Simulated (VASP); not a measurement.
Consider the following.

```
CELL_PARAMETERS angstrom
      2.26478     0.00000     0.00000
     -1.13239     1.96136     0.00000
      0.00000     0.00000     3.57410
ATOMIC_POSITIONS crystal
  Be 0.30566 0.64959 0.76656
  Be 0.69434 0.35041 0.23344
```

These are PBE GGA, VASP's PBE PAW potentials (set 64) (plane waves; VASP) values and carry that method's errors. Settings: 300 eV cut-off, 11×11×6 Γ-centred mesh, Fermi-Dirac smearing of 0.050 eV, potentials Be.

At this cut-off the stress carries a Pulay error, which pulls relaxed volumes low.

### Question
Estimate the energy per atom (σ→0), pressure, largest force.

### Answer

- energy per atom (σ→0): -3.717 eV/atom
- pressure: 1.19 GPa
- largest force: 1.065 eV/Å

Total energies compare only between runs with the same potentials, cut-off and functional.

The structure comes from a computed database's Be entry; how it stands against other phases isn't given here. The cell was not relaxed at this level, atoms are displaced from their ideal sites.
